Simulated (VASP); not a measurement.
# PdRh6 (Rh (110), 7 layers) in VASP: single point with PBE

Aim: the single point of PdRh6 (Rh (110), 7 layers) with PBE.

Program: VASP 6.6.1. These are calculated values, not measurements. Logs are shortened: lines on timing, memory, paths and dates and some standing lists are left out, and cuts for length are marked.

### Step 1. The structure

The cell holds a slab with vacuum, 7 atoms: a = 2.710 Å, b = 3.832 Å, c = 24.129 Å, α = 90.00°, β = 90.00°, γ = 90.00°.

### Step 2. Single point, PBE

INCAR reads:

```
SYSTEM = PdRh6
PREC = Accurate
ENCUT = 520
EDIFF = 1E-6
ISMEAR = -1
SIGMA = 0.1
LREAL = .FALSE.
LASPH = .TRUE.
NELM = 100
ALGO = Fast
ISIF = 2
LWAVE = .FALSE.
LCHARG = .FALSE.
LDIPOL = .TRUE.
IDIPOL = 3
DIPOL = 0.5 0.5 0.500
GGA = PE
NBANDS = 59
```

KPOINTS reads:

```
Automatic mesh
0
G
  12 9 1
  0 0 0
```

POSCAR reads:

```
PdRh6
1.0
    2.7095956933      0.0000000000      0.0000000000
    0.0000000000      3.8319469780      0.0000000000
    0.0000000000      0.0000000000     24.1288000000
Rh Pd
6 1
Direct
    0.0000000000      0.0000000000      0.3363521863
    0.5000000000      0.5000000000      0.3863735048
    0.0000000000      0.0000000000      0.4447619560
    0.0000000000      0.0000000000      0.5552380436
    0.5000000000      0.5000000000      0.6136264961
    0.0000000000      0.0000000000      0.6636478136
    0.5000000000      0.5000000000      0.4999999996
```

Potentials or basis: VASP PAW PBE potentials, release 64 (Rh_pv, Pd).

The run is started by

```sh
$ cat potpaw_PBE.64/Rh_pv/POTCAR potpaw_PBE.64/Pd/POTCAR > POTCAR
$ mpirun -np 1 vasp_std > vasp.out
```

OUTCAR:

```text
SYSTEM = PdRh6
   PREC = Accurate
   ENCUT = 520
   EDIFF = 1E-6
   ISMEAR = -1
   LREAL = .FALSE.
   LASPH = .TRUE.
   NELM = 100
   ISIF = 2
   GGA = PE

 ion  position               nearest neighbor table
   1  0.000  0.000  0.336-   3 2.62   2 2.64   2 2.64   2 2.64   2 2.64
   2  0.500  0.500  0.386-   1 2.64   1 2.64   1 2.64   1 2.64   3 2.74   3 2.74   3 2.74   3 2.74
                             7 2.74
   3  0.000  0.000  0.445-   1 2.62   4 2.67   7 2.70   7 2.70   7 2.70   7 2.70   2 2.74   2 2.74
                             2 2.74   2 2.74
   4  0.000  0.000  0.555-   6 2.62   3 2.67   7 2.70   7 2.70   7 2.70   7 2.70   5 2.74   5 2.74
                             5 2.74   5 2.74
   5  0.500  0.500  0.614-   6 2.64   6 2.64   6 2.64   6 2.64   4 2.74   4 2.74   4 2.74   4 2.74
                             7 2.74
   6  0.000  0.000  0.664-   4 2.62   5 2.64   5 2.64   5 2.64   5 2.64
   7  0.500  0.500  0.500-   3 2.70   3 2.70   3 2.70   3 2.70   4 2.70   4 2.70   4 2.70   4 2.70
                             2 2.74   5 2.74

  LATTYP: Found a simple orthorhombic cell.
 ALAT       =     2.7095956933
 B/A-ratio  =     1.4142135624
 C/A-ratio  =     8.9049447708

  Lattice vectors:

 A1 = (   2.7095956933,   0.0000000000,   0.0000000000)
 A2 = (   0.0000000000,   3.8319469780,   0.0000000000)
 A3 = (   0.0000000000,   0.0000000000,  24.1288000000)

Analysis of symmetry for initial positions (statically):
=====================================================================
 Subroutine PRICEL returns:
 Original cell was already a primitive cell.

 Routine SETGRP: Setting up the symmetry group for a
 simple orthorhombic supercell.

 Subroutine GETGRP returns: Found  8 space group operations
 (whereof  8 operations were pure point group operations)
 out of a pool of  8 trial point group operations.

The static configuration has the point symmetry D_2h.

Analysis of symmetry for dynamics (positions and initial velocities):
=====================================================================
 Subroutine PRICEL returns:
 Original cell was already a primitive cell.

 Routine SETGRP: Setting up the symmetry group for a
 simple orthorhombic supercell.

 Subroutine GETGRP returns: Found  8 space group operations
 (whereof  8 operations were pure point group operations)
 out of a pool of  8 trial point group operations.

The dynamic configuration has the point symmetry D_2h.

 Subroutine INISYM returns: Found  8 space group operations
 (whereof  8 operations are pure point group operations),
 and found     1 'primitive' translations

----------------------------------------------------------------------------------------

                                     Primitive cell
[... 118 lines left out ...]
   IALGO  =     68    algorithm
   IMIX   =      4    mixing-type and parameters
     AMIX     =   0.40;   BMIX     =  1.00
     AMIX_MAG =   1.60;   BMIX_MAG =  1.00
  volume/ion in A,a.u.               =      35.79       241.52
  Fermi-wavevector in a.u.,A,eV,Ry     =   1.205373  2.277825 19.768244  1.452925
  Thomas-Fermi vector in A             =   2.341072
   LORBIT       =      0    0 simple, 1 ext, 2 COOP (PROOUT), +10 PAW based schemes
   GGA     = PE    functional components
   LHFCALC =     F    Hartree Fock is set to
   AEXX    =    0.0000 exact exchange contribution
   IVDW    =     0    specifies the selected vdW correction
   LEPSILON=     F    determine dielectric tensor
   LRPA    =     F    only Hartree local field effects (RPA)
 non-spin polarized calculation
 RMM-DIIS sequential band-by-band and
  energy-cutoff  :      520.00
  volume of cell :      250.53
 maximum number of plane-waves:      6806
   NGX = 11   NGY = 15   NGZ = 89

 dipolmoment           0.000000      0.000000      0.000000 electrons x Angstroem

 number of electron     100.0000065 magnetization

 dipolmoment           0.000000      0.000000     -0.000000 electrons x Angstroem

 Free energy of the ion-electron system (eV)
  ---------------------------------------------------
  ext. energy  EPLUGINS =         0.00000000
  ---------------------------------------------------
  free energy    TOTEN  =       -45.65870964 eV

  energy without entropy =      -45.26023509  energy(sigma->0) =      -45.45947237

 E-fermi :   1.6277     XC(G=0):  -6.2494

 val. band max:        1.6216051207   @ k =   0.4167   0.4444   0.0000
 cond. band min:       1.6280700035   @ k =   0.0000   0.4444   0.0000
 fundamental gap:      0.0064648827
 Fermi energy:         1.6277478597

 k-point     1 :       0.0000    0.0000    0.0000
  band No.  band energies     occupation
      1     -45.1827      2.00000
      2     -45.1802      2.00000
      3     -45.0815      2.00000
      4     -44.8994      2.00000
      5     -44.8658      2.00000
      6     -44.8647      2.00000
[... 1477 lines left out ...]
     58       4.0655      0.00000
     59       5.1154      0.00000

 [... further k-points ...]

------------------------ aborting loop because EDIFF is reached ----------------------------------------

 vacuum level on the upper side and lower side of the slab       (xc-potential included)        -0.093        -0.093

  FORCE on cell =-STRESS in cart. coord.  units (eV):
  Direction    XX          YY          ZZ          XY          YZ          ZX
  --------------------------------------------------------------------------------------
  -------------------------------------------------------------------------------------
  Total       -1.6860715     -0.7571631      1.9892230      0.0000000      0.0000000      0.0000000
  in kB      -10.7826836     -4.8421732     12.7213833      0.0000000      0.0000000      0.0000000
  external PRESSURE =      -0.9678245 kB  Pullay stress =       0.0000000 kB

 VOLUME and BASIS-vectors are now :
 -----------------------------------------------------------------------------
  energy-cutoff  :      520.00
  volume of cell :      250.53
      direct lattice vectors                 reciprocal lattice vectors
     2.709595693  0.000000000  0.000000000     0.369058750  0.000000000  0.000000000
     0.000000000  3.831946978  0.000000000     0.000000000  0.260963945  0.000000000
     0.000000000  0.000000000 24.128800000     0.000000000  0.000000000  0.041444249

 POSITION                                       TOTAL-FORCE (eV/Angst)
 -----------------------------------------------------------------------------------
      0.00000      0.00000      8.11577        -0.000000     -0.000000      0.027889
      1.35480      1.91597      9.32273        -0.000000     -0.000000     -0.178980
      0.00000      0.00000     10.73157        -0.000000     -0.000000     -0.480724
      0.00000      0.00000     13.39723        -0.000000      0.000000      0.480724
      1.35480      1.91597     14.80607        -0.000000     -0.000000      0.178980
      0.00000      0.00000     16.01303         0.000000     -0.000000     -0.027889
      1.35480      1.91597     12.06440        -0.000000     -0.000000      0.000000
 -----------------------------------------------------------------------------------
    total drift:                               -0.000000      0.000000     -0.000020

  FREE ENERGIE OF THE ION-ELECTRON SYSTEM (eV)
  ---------------------------------------------------
  free  energy   TOTEN  =       -45.6587096395 eV

  energy  without entropy=      -45.2602350920  energy(sigma->0) =      -45.45947237

 vacuum level on the upper side and lower side of the slab         6.254         6.254
```

Wall time 8.5 min (1 thread of AMD EPYC 9R45 (Zen 5), shared host); peak memory 0.52 GiB.

Results:

```yaml
Free_energy: -45.6587 eV
Largest_force: 0.481 eV/Å
Band_gap_on_the_k_mesh: none (metal or under the smearing width)
```

Forces on the atoms (eV/Å):
```
Rh   0.000  0.000  0.028
Rh   0.000  0.000 -0.179
Rh   0.000  0.000 -0.481
Rh   0.000  0.000  0.481
Rh   0.000  0.000  0.179
Rh   0.000  0.000 -0.028
Pd   0.000  0.000  0.000
```
